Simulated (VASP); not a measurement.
Level of theory: r2SCAN meta-GGA, VASP's PBE PAW potentials (set 64) (plane waves; VASP).

Gaps are without spin-orbit coupling.

The volume per atom comes out as 25.82 Å³/atom. The band gap (over mesh and band path) comes out as 1.06 eV and the smallest direct gap (over mesh and band path) is 1.15 eV.

### Question
Which relaxed crystal gives these values?
(A) BaCd2P2, P-3m1 (164)
(B) RuSi, P2_13 (198)
(C) B2O3, P3_121 (152)
(D) CsCaF3, Pm-3m (221)

### Answer
A, BaCd2P2, P-3m1 (164)
